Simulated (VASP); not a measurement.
# Be3Ag in VASP: a series of runs

Be3Ag is run at these levels: PBE; tasks: single point.

Everything below comes from runs of VASP 6.6.1. Logs are shortened: lines on timing, memory, paths and dates and some standing lists are left out, and cuts for length are marked.

## Step 1: The cell of the first run

The cell holds a disordered packing, 20 atoms: a = 5.997 Å, b = 5.839 Å, c = 6.053 Å, α = 89.94°, β = 93.12°, γ = 89.84°.

## Step 2: Single point, PBE

Contents of INCAR:

```
PREC = Accurate
ENCUT = 520
EDIFF = 1E-7
ISMEAR = -1
SIGMA = 0.1327
LREAL = Auto
LASPH = True
NELM = 100
ALGO = Normal
ISIF = 2
LWAVE = False
LCHARG = False
GGA = PE
ISYM = 0
NBANDS = 58
```

Contents of KPOINTS:

```
Automatic mesh
0
Gamma
  1 1 1
  0.25 0.25 0.25
```

Contents of POSCAR:

```
Be3Ag
1.0
    5.9946500000      0.0085350000     -0.1640780000
    0.0085350000      5.8394660000      0.0032650000
   -0.1640780000      0.0032650000      6.0504030000
Be Ag
15 5
Direct
    0.6592662732      0.5334538087      0.7613427345
    0.6235588110      0.1826418561      0.8162378534
    0.4648314074      0.8252020306      0.5247973272
    0.4238710429      0.6107540967      0.1731940502
    0.6874670316      0.3377699589      0.1186149744
    1.0266566584      0.4176263980      0.2996427215
   -0.0522924353      0.3408260629      0.6674149085
    0.3395380464      0.4834607519      0.5750136353
    0.5522997261      0.9923865740      0.1067271209
    0.9478474443      0.1324187391     -0.0084540541
    0.1723937772     -0.0607019202      0.2117667564
    0.1655547726      0.0657487135      0.5343378328
    0.7451735340      0.5961566873      0.4055858976
    0.0975942998      0.7222705654      0.4844174618
    0.8954631759      0.0508357448      0.3530224067
    0.2813680764      0.2991607069      0.9300910289
    0.8099605660      0.8885472085      0.6814006609
    0.2759085541      0.7848252144      0.8689019673
    0.8583522075      0.6956256493      0.0862591295
    0.5247596906      0.2140588634      0.4198227157
```

Potentials or basis: VASP PAW PBE potentials, release 64 (Be, Ag).

Launch:

```bash
cat potpaw_PBE.64/Be/POTCAR potpaw_PBE.64/Ag/POTCAR > POTCAR
mpirun -np 1 vasp_std > vasp.out
```

OUTCAR:

```text
PREC = Accurate
   ENCUT = 520
   EDIFF = 1E-7
   ISMEAR = -1
   LREAL = Auto
   LASPH = True
   NELM = 100
   ISIF = 2
   GGA = PE
   ISYM = 0

 ion  position               nearest neighbor table
   1  0.659  0.533  0.761-   2 2.09   7 2.16   8 2.19  13 2.27  17 2.33  19 2.44  18 2.83  20 2.87
                            16 2.88
   2  0.624  0.183  0.816-   5 2.06   1 2.09   9 2.14  10 2.18  17 2.23  16 2.30   7 2.38  20 2.45

   3  0.465  0.825  0.525-   8 2.16  17 2.26  12 2.28  14 2.28  13 2.29  20 2.39  18 2.44
   4  0.424  0.611  0.173-  18 2.24   5 2.28  13 2.32  16 2.47  19 2.73  20 2.80
   5  0.687  0.338  0.119-   2 2.06  10 2.14   9 2.18  20 2.23   4 2.28   6 2.31  13 2.31  19 2.34
                            16 2.64
   6  0.027  0.418  0.300-  13 2.11  14 2.13  19 2.27   5 2.31  15 2.31   7 2.34  16 2.86
   7  0.948  0.341  0.667-   1 2.16  12 2.25  10 2.31   6 2.34   2 2.38  16 2.50  17 2.77  20 2.97

   8  0.340  0.483  0.575-  14 2.06   3 2.16  20 2.17   1 2.19  16 2.44  18 2.55
   9  0.552  0.992  0.107-   2 2.14   5 2.18  20 2.31  18 2.46  19 2.53  16 2.60
  10  0.948  0.132  0.992-   5 2.14  11 2.16   2 2.18  16 2.28  15 2.28   7 2.31  17 2.47  19 2.68
                            18 2.95
  11  0.172  0.939  0.212-  15 2.02  12 2.09  14 2.15  10 2.16  18 2.38  19 2.45  16 2.81  20 2.89

  12  0.166  0.066  0.534-  15 1.91  14 2.07  11 2.09   7 2.25   3 2.28  20 2.46  17 2.57  18 2.66
                            16 2.81
  13  0.745  0.596  0.406-   6 2.11  19 2.16  14 2.27   1 2.27   3 2.29   5 2.31   4 2.32  17 2.41
                            20 2.60
  14  0.098  0.722  0.484-   8 2.06  12 2.07   6 2.13  11 2.15  13 2.27   3 2.28  17 2.36  15 2.38
                            18 2.53  19 2.74
  15  0.895  0.051  0.353-  12 1.91  11 2.02  10 2.28  17 2.28   6 2.31  14 2.38  20 2.47  19 2.63

  16  0.281  0.299  0.930-  10 2.28   2 2.30   8 2.44   4 2.47   7 2.50   9 2.60   5 2.64  11 2.81
                            12 2.81  18 2.86   6 2.86   1 2.88  18 3.03  20 3.27  20 3.52  19 3.59
  17  0.810  0.889  0.681-   2 2.23   3 2.26  15 2.28   1 2.33  14 2.36  13 2.41  10 2.47  12 2.57
                            19 2.70   7 2.77  20 2.95  18 3.02  18 3.51
  18  0.276  0.785  0.869-   4 2.24  11 2.38   3 2.44   9 2.46  14 2.53   8 2.55  12 2.66   1 2.83
                            16 2.86  19 2.94  10 2.95  17 3.02  16 3.03  17 3.51
  19  0.858  0.696  0.086-  13 2.16   6 2.27   5 2.34   1 2.44  11 2.45   9 2.53  15 2.63  10 2.68
                            17 2.70   4 2.73  14 2.74  18 2.94  16 3.59
  20  0.525  0.214  0.420-   8 2.17   5 2.23   9 2.31   3 2.39   2 2.45  12 2.46  15 2.47  13 2.60
                             4 2.80   1 2.87  11 2.89  17 2.95   7 2.97  16 3.27  16 3.52

IMPORTANT INFORMATION: All symmetrisations will be switched off!
NOSYMM: (Re-)initialisation of all symmetry stuff for point group C_1.

----------------------------------------------------------------------------------------

                                     Primitive cell

  volume of cell :     211.6400

  direct lattice vectors                    reciprocal lattice vectors
     5.994650000  0.008535000 -0.164078000     0.166939677 -0.000246531  0.004527291
     0.008535000  5.839466000  0.003265000    -0.000246531  0.171248951 -0.000099097
    -0.164078000  0.003265000  6.050403000     0.004527291 -0.000099097  0.165401074

  length of vectors
     5.996901121  5.839473150  6.052628248     0.167001236  0.171249157  0.165463051

  position of ions in fractional coordinates (direct lattice)
     0.659266273  0.533453809  0.761342734
     0.623558811  0.182641856  0.816237853
     0.464831407  0.825202031  0.524797327
     0.423871043  0.610754097  0.173194050
     0.687467032  0.337769959  0.118614974
     0.026656658  0.417626398  0.299642721
     0.947707565  0.340826063  0.667414908
     0.339538046  0.483460752  0.575013635
     0.552299726  0.992386574  0.106727121
     0.947847444  0.132418739  0.991545946
     0.172393777  0.939298080  0.211766756
     0.165554773  0.065748713  0.534337833
     0.745173534  0.596156687  0.405585898
     0.097594300  0.722270565  0.484417462
     0.895463176  0.050835745  0.353022407
     0.281368076  0.299160707  0.930091029
     0.809960566  0.888547209  0.681400661
     0.275908554  0.784825214  0.868901967
     0.858352207  0.695625649  0.086259130
     0.524759691  0.214058863  0.419822716

  ion indices of the primitive-cell ions
   primitive index   ion index
                 1           1
                 2           2
                 3           3
                 4           4
                 5           5
                 6           6
                 7           7
                 8           8
                 9           9
                10          10
                11          11
                12          12
                13          13
                14          14
                15          15
                16          16
                17          17
                18          18
                19          19
                20          20

----------------------------------------------------------------------------------------

 KPOINTS: Automatic mesh

Automatic generation of k-mesh.
 Grid dimensions read from file:
 generate k-points for:    1    1    1

 Generating k-lattice:

  Cartesian coordinates                     Fractional coordinates (reciprocal lattice)
     0.166939677 -0.000246531  0.004527291     1.000000000 -0.000000000  0.000000000
    -0.000246531  0.171248951 -0.000099097     0.000000000  1.000000000  0.000000000
     0.004527291 -0.000099097  0.165401074     0.000000000  0.000000000  1.000000000

  Length of vectors
     0.167001236  0.171249157  0.165463051

  Shift w.r.t. Gamma in fractional coordinates (k-lattice)
     0.250000000  0.250000000  0.250000000

 Subroutine IBZKPT returns following result:
 ===========================================

 Found      1 irreducible k-points:

 Following reciprocal coordinates:
            Coordinates               Weight
  0.250000  0.250000  0.250000      2.000000
   k-points           NKPTS =      1   k-points in BZ     NKDIM =      1   number of bands    NBANDS=     58
   number of dos      NEDOS =    301   number of ions     NIONS =     20
   total plane-waves  NPLWV = 110592
   dimension x,y,z NGX =    48 NGY =   48 NGZ =   48
   dimension x,y,z NGXF=    96 NGYF=   96 NGZF=   96
   ions per type =              15   5
   NGX,Y,Z   is equivalent  to a cutoff of  13.31, 13.67, 13.18 a.u.
   NGXF,Y,Z  is equivalent  to a cutoff of  26.61, 27.33, 26.37 a.u.
 SYSTEM =  unknown system
   PREC   = accura    normal or accurate (medium, high low for compatibility)
   ISTART =      0    job   : 0-new  1-cont  2-samecut
   ICHARG =      2    charge: 1-file 2-atom 10-const
   ISPIN  =      1    spin polarized calculation?
   LNONCOLLINEAR =      F non collinear calculations
   LSORBIT =      F    spin-orbit coupling
   LASPH  =      T    aspherical Exc in radial PAW
   ENCUT  =  520.0 eV  38.22 Ry    6.18 a.u.  11.15 10.86 11.25*2*pi/ulx,y,z
   NELM   =    100;   NELMIN=  2; NELMDL= -5     # of ELM steps
   EDIFF  = 0.1E-06   stopping-criterion for ELM
   LREAL  =      T    real-space projection
   EDIFFG = 0.1E-05   stopping-criterion for IOM
   NSW    =      0    number of steps for IOM
   IBRION =     -1    ionic relax: 0-MD 1-quasi-New 2-CG
   NFREE  =      0    steps in history (QN), initial steepest desc. (CG)
   ISIF   =      2    stress and relaxation
   ISYM   =      0    0-nonsym 1-usesym 2-fastsym
   POTIM  = 0.5000    time-step for ionic-motion
   TEBEG  =    0.0;   TEEND  =   0.0 temperature during run
   PSTRESS=    0.0 pullay stress
   NELECT =      85.0000    total number of electrons
   NUPDOWN=      -1.0000    fix difference up-down
   EMIN   =  10.00;   EMAX   =-10.00  energy-range for DOS
   EFERMI =   0.00;   METHOD = LEGACY
   ISMEAR =    -1;   SIGMA  =   0.13  broadening in eV -4-tet -1-fermi 0-gaus
   EFERMI_NEDOS =   21; number of points for ismear=-14 and -15
   IALGO  =     38    algorithm
   IMIX   =      4    mixing-type and parameters
     AMIX     =   0.40;   BMIX     =  1.00
     AMIX_MAG =   1.60;   BMIX_MAG =  1.00
  volume/ion in A,a.u.               =      10.58        71.41
  Fermi-wavevector in a.u.,A,eV,Ry     =   1.207856  2.282517 19.849765  1.458917
  Thomas-Fermi vector in A             =   2.343481
   LORBIT       =      0    0 simple, 1 ext, 2 COOP (PROOUT), +10 PAW based schemes
   GGA     = PE    functional components
   LHFCALC =     F    Hartree Fock is set to
   AEXX    =    0.0000 exact exchange contribution
   IVDW    =     0    specifies the selected vdW correction
   LEPSILON=     F    determine dielectric tensor
   LRPA    =     F    only Hartree local field effects (RPA)
 non-spin polarized calculation
  energy-cutoff  :      520.00
  volume of cell :      211.64
 maximum number of plane-waves:      5701
 NGX is ok and might be reduce to    48
   NGX = 23   NGY = 21   NGZ = 23

 number of electron      85.0000003 magnetization

 Free energy of the ion-electron system (eV)
  ---------------------------------------------------
  ext. energy  EPLUGINS =         0.00000000
  ---------------------------------------------------
  free energy    TOTEN  =       -65.05090150 eV

  energy without entropy =      -64.82083418  energy(sigma->0) =      -64.93586784

 E-fermi :   7.7016     XC(G=0): -11.1263

 val. band max:        6.5514059776   @ k =   0.2500   0.2500   0.2500
 cond. band min:       7.7208750877   @ k =   0.2500   0.2500   0.2500
 fundamental gap:      1.1694691101
 Fermi energy:         7.7015511604

 k-point     1 :       0.2500    0.2500    0.2500
  band No.  band energies     occupation
      1      -1.9270      2.00000
      2      -0.7517      2.00000
      3      -0.4950      2.00000
      4      -0.3264      2.00000
      5       0.0416      2.00000
      6       0.2755      2.00000
      7       0.4358      2.00000
      8       0.5410      2.00000
      9       0.6664      2.00000
     10       0.7338      2.00000
     11       0.8447      2.00000
     12       0.9698      2.00000
     13       1.0729      2.00000
     14       1.1221      2.00000
     15       1.2068      2.00000
     16       1.2675      2.00000
     17       1.3537      2.00000
     18       1.3778      2.00000
     19       1.4585      2.00000
     20       1.5221      2.00000
     21       1.6165      2.00000
     22       1.7000      2.00000
     23       1.8001      2.00000
     24       1.8937      2.00000
     25       1.9538      2.00000
     26       2.1098      2.00000
     27       2.1804      2.00000
     28       2.4137      2.00000
     29       2.4649      2.00000
     30       2.8481      2.00000
     31       3.0829      2.00000
     32       3.2877      2.00000
     33       3.8245      2.00000
     34       4.3712      2.00000
     35       4.3950      2.00000
     36       4.6840      2.00000
     37       5.1371      2.00000
     38       5.5462      2.00000
     39       5.5866      2.00000
     40       5.9010      2.00000
     41       6.2413      1.99997
     42       6.5514      1.99966
     43       7.7209      0.92732
     44       8.1639      0.05954
     45       8.3638      0.01351
     46       9.4624      0.00000
     47       9.6860      0.00000
     48       9.9067      0.00000
     49      10.3742      0.00000
     50      10.6129      0.00000
     51      10.7904      0.00000
     52      11.0878      0.00000
     53      11.6309      0.00000
     54      12.0427      0.00000
 [bands above 54 left out]

------------------------ aborting loop because EDIFF is reached ----------------------------------------

  FORCE on cell =-STRESS in cart. coord.  units (eV):
  Direction    XX          YY          ZZ          XY          YZ          ZX
  --------------------------------------------------------------------------------------
  -------------------------------------------------------------------------------------
  Total       10.0910919      5.5598269     10.5932613     -6.8514323      0.2891853     -5.9931192
  in kB       76.3925495     42.0895334     80.1941207    -51.8673689      2.1892186    -45.3696846
  external PRESSURE =      66.2254012 kB  Pullay stress =       0.0000000 kB

 VOLUME and BASIS-vectors are now :
 -----------------------------------------------------------------------------
  energy-cutoff  :      520.00
  volume of cell :      211.64
      direct lattice vectors                 reciprocal lattice vectors
     5.994650000  0.008535000 -0.164078000     0.166939677 -0.000246531  0.004527291
     0.008535000  5.839466000  0.003265000    -0.000246531  0.171248951 -0.000099097
    -0.164078000  0.003265000  6.050403000     0.004527291 -0.000099097  0.165401074

 POSITION                                       TOTAL-FORCE (eV/Angst)
 -----------------------------------------------------------------------------------
      3.83170      3.12320      4.50000        -0.627598      0.273631      0.000079
      3.60565      1.07452      4.83685        -0.317990      0.318709     -0.634355
      2.70744      4.82442      3.10166        -1.124585      0.083031     -1.273348
      2.51775      3.57066      0.98034         0.148178     -0.272594      1.637951
      4.10454      1.97865      0.60597        -0.161814      0.305853     -0.288135
      0.11420      2.43992      1.80995         1.370129     -1.851242      0.356805
      5.57458      2.00051      3.88374        -0.074721      0.119857     -0.772151
      1.94519      2.82793      3.42493        -0.683100      0.059186      0.057372
      3.30180      5.80007      0.55836        -0.046364     -0.761418      0.002415
      5.52045      0.78458      5.84416        -0.720062     -0.242891      0.220354
      1.00671      5.48716      1.25606         1.590252     -0.123019     -0.352022
      0.90533      0.38710      3.20601         1.172587      1.146152      1.670864
      4.40560      3.48892      2.33364        -1.175543     -0.823986      1.592300
      0.51173      4.22009      2.91727        -0.161516     -0.034232      0.044548
      5.31050      0.30565      1.98917        -1.327034      0.277997     -1.165316
      1.53665      1.75238      5.58224         0.538911      0.323556      0.244150
      4.75121      5.19778      3.99275         1.042227     -0.079321      0.379779
      1.51811      4.58815      5.21450        -0.060072      0.302656     -1.121752
      5.13731      4.06969      0.38334         0.407154      0.972794     -0.751246
      3.07869      1.25584      2.45469         0.210961      0.005282      0.151709
 -----------------------------------------------------------------------------------
    total drift:                               -0.002632      0.002718      0.003972

  FREE ENERGIE OF THE ION-ELECTRON SYSTEM (eV)
  ---------------------------------------------------
  free  energy   TOTEN  =       -65.0509015046 eV

  energy  without entropy=      -64.8208341773  energy(sigma->0) =      -64.93586784
```

Run time: 24 s. Hardware: 1 thread of AMD EPYC 9R45 (Zen 5), shared host; peak memory 0.28 GiB.

What came out:

| Item | Value |
| --- | --- |
| Free energy | -65.0509 eV |
| Pressure | 6.6 GPa |
| Largest force | 2.341 eV/Å |
| Band gap on the k mesh | zero (an odd number of electrons rules out a gap without spin polarisation) |

Forces in eV/Å, atoms in the order of the input:
```
Be  -0.628  0.274  0.000
Be  -0.318  0.319 -0.634
Be  -1.125  0.083 -1.273
Be   0.148 -0.273  1.638
Be  -0.162  0.306 -0.288
Be   1.370 -1.851  0.357
Be  -0.075  0.120 -0.772
Be  -0.683  0.059  0.057
Be  -0.046 -0.761  0.002
Be  -0.720 -0.243  0.220
Be   1.590 -0.123 -0.352
Be   1.173  1.146  1.671
Be  -1.176 -0.824  1.592
Be  -0.162 -0.034  0.045
Be  -1.327  0.278 -1.165
Ag   0.539  0.324  0.244
Ag   1.042 -0.079  0.380
Ag  -0.060  0.303 -1.122
Ag   0.407  0.973 -0.751
Ag   0.211  0.005  0.152
```

Levels at points of the mesh, in eV from the Fermi level:
| k point | band 39 | band 40 | band 41 | band 42 | band 43 | band 44 | band 45 | band 46 |
| --- | --- | --- | --- | --- | --- | --- | --- | --- |
| (0.25, 0.25, 0.25) | -2.11 | -1.80 | -1.46 | -1.15 | 0.02 | 0.46 | 0.66 | 1.76 |

Caveat: the k points lie up to 1.08 Å⁻¹ apart, too coarse for converged energies and pressures of a metal; the atoms stand as in a frame of molecular dynamics.

## Step 3: Single point, PBE

Contents of INCAR:

```
  PREC = Accurate
  ENCUT = 520
  EDIFF = 1E-6
  ISMEAR = -1
  SIGMA = 0.05
  LREAL = Auto
  LASPH = True
  NELM = 80
  ALGO = Normal
  ISIF = 2
  LWAVE = False
  LCHARG = True
  GGA = PE
  LELF = True
  LVHAR = True
  NBANDS = 58
  ISYM = 0
```

KPOINTS is that of step 2.

Contents of POSCAR:

```
Be3Ag
1.0
    5.9946500000      0.0085350000     -0.1640780000
    0.0085350000      5.8394660000      0.0032650000
   -0.1640780000      0.0032650000      6.0504030000
Be Ag
15 5
Direct
    0.6242884230      0.5978725084      0.8209841464
    0.6799485973      0.2474598497      0.7112588450
    0.4756652351      0.8217382421      0.5429316403
    0.4448475180      0.6165521670      0.1702327346
    0.7059492451      0.3317005261      0.0915095636
    0.1053502835      0.3751828040      0.2534786017
    1.0010899275      0.3517092629      0.6362679482
    0.3744682756      0.4562805542      0.5568546838
    0.5317816438      0.9704317669      0.9959986482
    0.9434222349      0.1246831769      0.9484590932
    0.2107609178      0.9692139412      0.1814087006
    0.2050291781      0.0602072910      0.5756959000
    0.7407731449      0.5370718675      0.4626619147
    0.1053451326      0.6881029128      0.4521639571
    0.9120483534      0.1075095200      0.3275591810
    0.3202088836      0.2885657518      0.9167291941
    0.8377291994      0.8881161680      0.6397592412
    0.2161067395      0.7213314318      0.8404772731
    0.8667803681      0.7387281264      0.1333084163
    0.5085568767      0.1622203572      0.3522838637
```

Potentials or basis: VASP PAW PBE potentials, release 64 (Be, Ag).

Launch:

```bash
cat potpaw_PBE.64/Be/POTCAR potpaw_PBE.64/Ag/POTCAR > POTCAR
mpirun -np 1 vasp_std > vasp.out
```

Run time: 22 s. Hardware: 1 thread of AMD EPYC 9R45 (Zen 5), shared host; peak memory 0.28 GiB.

It converged, with:

| Property | Result |
| --- | --- |
| Free energy | -66.7759 eV |
| Pressure | 3.5 GPa |
| Largest force | 1.249 eV/Å |
| Band gap on the k mesh | zero (an odd number of electrons rules out a gap without spin polarisation) |

Forces on the atoms (eV/Å):
```
Be  -0.179 -0.048  0.079
Be  -0.731  0.088  0.355
Be  -0.987 -0.401 -0.437
Be   0.038  0.081  0.802
Be   0.196  0.854 -0.409
Be   0.273  0.108 -0.122
Be   0.153  0.100 -0.100
Be   0.011  0.189  0.063
Be   0.854 -0.660 -0.629
Be   0.389 -0.033  0.359
Be   0.055 -0.216  0.098
Be  -0.065  0.216 -0.006
Be  -0.507 -0.693 -0.217
Be   0.501  0.280 -0.195
Be  -0.542 -0.341  0.169
Ag   0.227 -0.044 -0.003
Ag   0.121  0.332  0.456
Ag   0.413  0.500  0.105
Ag  -0.316 -0.507 -0.105
Ag   0.097  0.195 -0.264
```

Stress tensor (GPa, compression positive):
```
 5.14 -5.82 -1.34
-5.82  7.23 -2.26
-1.34 -2.26 -1.83
```

Levels at points of the mesh, in eV from the Fermi level:
| k point | band 40 | band 41 | band 42 | band 43 | band 44 | band 45 | band 46 | band 47 |
| --- | --- | --- | --- | --- | --- | --- | --- | --- |
| (0.25, 0.25, 0.25) | -1.58 | -1.42 | -0.65 | 0.00 | 0.86 | 1.38 | 1.86 | 2.26 |

Caveat: the k points lie up to 1.08 Å⁻¹ apart, too coarse for converged energies and pressures of a metal; the atoms stand as in a frame of molecular dynamics.

[end of part 1 of 2]

The gap in the log of VASP goes by the Fermi energy; the results here count the filled bands.